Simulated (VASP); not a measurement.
These are r2SCAN meta-GGA, VASP's PBE PAW potentials (set 64) (plane waves; VASP) values and carry that method's errors.

A VASP calculation is set up with these files.

File POSCAR:
```
CeH2
1
   -0.0000000000     2.5393263005     2.5393263005
    2.5393263005    -0.0000000000     2.5393263005
    2.5393263005     2.5393263005     0.0000000000
Ce H
1 2
Direct
  0.0000000000   0.0000000000   0.0000000000
  0.7500000000   0.7500000000   0.7500000000
  0.2500000000   0.2500000000   0.2500000000
```

### INCAR
```
LMAXMIX=6
EDIFF=1E-7   # SCF stop (eV)
ISPIN=2   # spin-polarised
NSW=40   # most ionic steps
ENCUT=480
LWAVE=.FALSE.
LREAL=.FALSE.   # projection in real space or not
ISIF=3
PSTRESS=200   # kbar
LASPH=.TRUE.
PREC=Accurate
ALGO=Normal   # blocked Davidson
LCHARG=.FALSE.
IBRION=2   # conjugate gradients
LMIXTAU=.TRUE.
METAGGA=R2SCAN
ISMEAR=1
SIGMA=0.1
LORBIT=10
EDIFFG=-0.01
NELM=100   # most electronic steps
SYSTEM=CeH2
```

File KPOINTS:
```
K-points
0
G
10 10 10
0 0 0
```

POTCAR, in this order: Ce H (PBE.64 set). Program: vasp_std. The INCAR's line for the spin-polarised start is left out here.

The resulting files:

OSZICAR:
```
       N       E                     dE             d eps       ncg     rms          rms(c)
DAV:   1     0.856117961364E+02    0.85612E+02   -0.57012E+03  2068   0.145E+03
DAV:   2    -0.377263943313E+02   -0.12334E+03   -0.12039E+03  3220   0.238E+02
DAV:   3    -0.443316648239E+02   -0.66053E+01   -0.63786E+01  2294   0.819E+01
DAV:   4    -0.447190256565E+02   -0.38736E+00   -0.37147E+00  3984   0.162E+01
DAV:   5    -0.447392008437E+02   -0.20175E-01   -0.17849E-01  3461   0.311E+00    0.172E+01
DAV:   6    -0.389735442338E+02    0.57657E+01   -0.16423E+01  3152   0.301E+01    0.611E+00
DAV:   7    -0.392537799920E+02   -0.28024E+00   -0.76356E+00  3298   0.210E+01    0.638E+00
DAV:   8    -0.390925495273E+02    0.16123E+00   -0.24386E+00  3356   0.132E+01    0.114E+00
DAV:   9    -0.389895635525E+02    0.10299E+00   -0.31522E-01  3297   0.606E+00    0.918E-01
DAV:  10    -0.390924307418E+02   -0.10287E+00   -0.13847E-01  2729   0.279E+00    0.298E-01
DAV:  11    -0.390959892314E+02   -0.35585E-02   -0.82945E-03  4021   0.780E-01    0.143E-01
DAV:  12    -0.390952239051E+02    0.76533E-03   -0.24110E-03  2819   0.551E-01    0.144E-01
DAV:  13    -0.390952356150E+02   -0.11710E-04   -0.40715E-03  3764   0.562E-01    0.570E-02
DAV:  14    -0.390951505974E+02    0.85018E-04   -0.20194E-04  3590   0.142E-01    0.405E-02
DAV:  15    -0.390951478692E+02    0.27281E-05   -0.23327E-04  3053   0.171E-01    0.148E-02
DAV:  16    -0.390951513238E+02   -0.34545E-05   -0.21484E-05  3620   0.491E-02    0.101E-02
DAV:  17    -0.390951516909E+02   -0.36711E-06   -0.39637E-06  3353   0.183E-02    0.574E-03
DAV:  18    -0.390951540884E+02   -0.23975E-05   -0.40766E-06  3616   0.178E-02    0.489E-03
DAV:  19    -0.390951532806E+02    0.80781E-06   -0.21494E-06  2979   0.156E-02    0.241E-03
DAV:  20    -0.390951533303E+02   -0.49737E-07   -0.11868E-07  3067   0.359E-03
   1 F= -.35007209E+02 E0= -.35009862E+02  d E =-.350072E+02  mag=    -0.0005
       N       E                     dE             d eps       ncg     rms          rms(c)
DAV:   1    -0.390830173413E+02    0.12136E-01   -0.53971E-02  3115   0.239E+00    0.501E-01
DAV:   2    -0.390822897785E+02    0.72756E-03   -0.74392E-02  3246   0.220E+00    0.382E-01
DAV:   3    -0.390802723857E+02    0.20174E-02   -0.20090E-02  3246   0.114E+00    0.703E-02
DAV:   4    -0.390802329464E+02    0.39439E-04   -0.33715E-04  2759   0.156E-01    0.194E-02
DAV:   5    -0.390802436093E+02   -0.10663E-04   -0.11073E-04  4062   0.661E-02    0.145E-02
DAV:   6    -0.390802427160E+02    0.89328E-06   -0.26588E-06  2679   0.173E-02    0.184E-02
DAV:   7    -0.390802455393E+02   -0.28233E-05   -0.17158E-05  3468   0.356E-02    0.297E-03
DAV:   8    -0.390802457198E+02   -0.18051E-06   -0.97627E-07  2894   0.971E-03    0.107E-03
DAV:   9    -0.390802457761E+02   -0.56317E-07   -0.81889E-08  1897   0.240E-03
   2 F= -.35007292E+02 E0= -.35009898E+02  d E =-.830268E-04  mag=    -0.0000
```

File OUTCAR:
```
------------------------ aborting loop because EDIFF is reached ----------------------------------------
  FORCE on cell =-STRESS in cart. coord.  units (eV):
  Direction    XX          YY          ZZ          XY          YZ          ZX
  --------------------------------------------------------------------------------------
  Total        4.1025328      4.1025328      4.1025328      0.0000000      0.0000000     -0.0000000
  in kB      201.4524743    201.4524743    201.4524743      0.0000000      0.0000000     -0.0000000
  external PRESSURE =       1.4524743 kB  Pullay stress =     200.0000000 kB
  volume of cell :       32.63
      direct lattice vectors                 reciprocal lattice vectors
     0.000000000  2.536218577  2.536218577    -0.197143892  0.197143892  0.197143892
     2.536218577  0.000000000  2.536218577     0.197143892 -0.197143892  0.197143892
     2.536218577  2.536218577  0.000000000     0.197143892  0.197143892 -0.197143892
 POSITION                                       TOTAL-FORCE (eV/Angst)
 -----------------------------------------------------------------------------------
      0.00000      0.00000      0.00000         0.000000     -0.000000      0.000000
      3.80433      3.80433      3.80433         0.000000      0.000000     -0.000000
      1.26811      1.26811      1.26811        -0.000000     -0.000000      0.000000
 -----------------------------------------------------------------------------------
    total drift:                                0.000000     -0.000000      0.000000
  FREE ENERGIE OF THE ION-ELECTRON SYSTEM (eV)
  ---------------------------------------------------
  free  energy   TOTEN  =       -39.0802457761 eV

  energy  without entropy=      -39.0880633002  energy(sigma->0) =      -39.08285162
  enthalpy is  TOTEN    =       -35.0072923243 eV   P V=        4.0729534518

 total charge

# of ion       s       p       d       f       tot
--------------------------------------------------
    1        2.104   5.776   1.000   0.926   9.806
    2        0.607   0.010   0.000   0.000   0.616
    3        0.607   0.010   0.000   0.000   0.616
--------------------------------------------------
tot          3.317   5.796   1.000   0.926  11.038

 magnetization (x)

# of ion       s       p       d       f       tot
--------------------------------------------------
    1       -0.000   0.000   0.000  -0.000  -0.000
    2        0.000  -0.000   0.000   0.000   0.000
    3        0.000  -0.000   0.000   0.000   0.000
--------------------------------------------------
tot         -0.000   0.000   0.000  -0.000  -0.000

 reached required accuracy - stopping structural energy minimisation
```
(Selected blocks of OUTCAR.)

CONTCAR:
```
CeH2
   1.00000000000000
     0.0000000000000000    2.5362185768453762    2.5362185768453762
     2.5362185768453762    0.0000000000000000    2.5362185768453762
     2.5362185768453762    2.5362185768453762    0.0000000000000000
  Ce              H
     1     2
Direct
     0.0000000000000000    0.0000000000000000    0.0000000000000000
     0.7500000000000000    0.7500000000000000    0.7500000000000000
     0.2500000000000000    0.2500000000000000    0.2500000000000000
```

OUTCAR:
```
 val. band max:        8.1817030481   @ k =  -0.3000   0.4000   0.2000

 cond. band min:       8.1912249580   @ k =   0.5000   0.0000   0.0000


 Fermi energy:         8.1896816334

 spin component 1

 k-point     1 :       0.0000    0.0000    0.0000
  band No.  band energies     occupation
      1     -28.0981      1.00000
      2      -9.4524      1.00000
      3      -9.4524      1.00000
      4      -9.4524      1.00000
      5       0.5941      1.00000
      6       4.3159      1.00000
      7       8.2232      0.23326
      8       8.2232      0.23322
      9       8.2232      0.23322
     10       8.8979     -0.00000
     11       8.8979     -0.00000

 k-point     2 :       0.1000    0.0000    0.0000
  band No.  band energies     occupation
      1     -28.0717      1.00000
      2      -9.6908      1.00000
      3      -9.4752      1.00000
      4      -9.4752      1.00000
      5       0.9350      1.00000
      6       4.0053      1.00000
      7       8.1801      0.58089
      8       8.2365      0.14792
      9       8.2365      0.14790
     10       8.6734     -0.00000
     11       8.6734     -0.00000

 k-point     3 :       0.2000    0.0000    0.0000
  band No.  band energies     occupation
      1     -27.9987      1.00000
      2     -10.2616      1.00000
      3      -9.5333      1.00000
      4      -9.5333      1.00000
      5       1.6131      1.00000
      6       3.6086      1.00000
      7       8.0849      1.02939
      8       8.2786     -0.00946
      9       8.2786     -0.00947
     10       8.5246     -0.00001
     11       8.5246     -0.00001

 k-point     4 :       0.3000    0.0000    0.0000
  band No.  band energies     occupation
      1     -27.9049      1.00000
      2     -10.8898      1.00000
      3      -9.6035      1.00000
      4      -9.6035      1.00000
      5       1.6996      1.00000
      6       4.1062      1.00000
      7       8.0325      1.02437
...
```

The run starts with a moment on Ce and ends non-magnetic. The 4f electrons are treated without a Hubbard U, which can miss localised 4f moments, so this state need not be the true one.

The structure comes from a computed database's CeH2 entry (Fm-3m); how it stands against other phases isn't given here. The starting cell here is not the database's: it had already been compressed by an earlier relaxation, and this run finishes the relaxation under an external pressure of 20 GPa. The small change in volume is therefore not the compression from zero pressure. Symmetry was kept, so distortions that lower it aren't found.
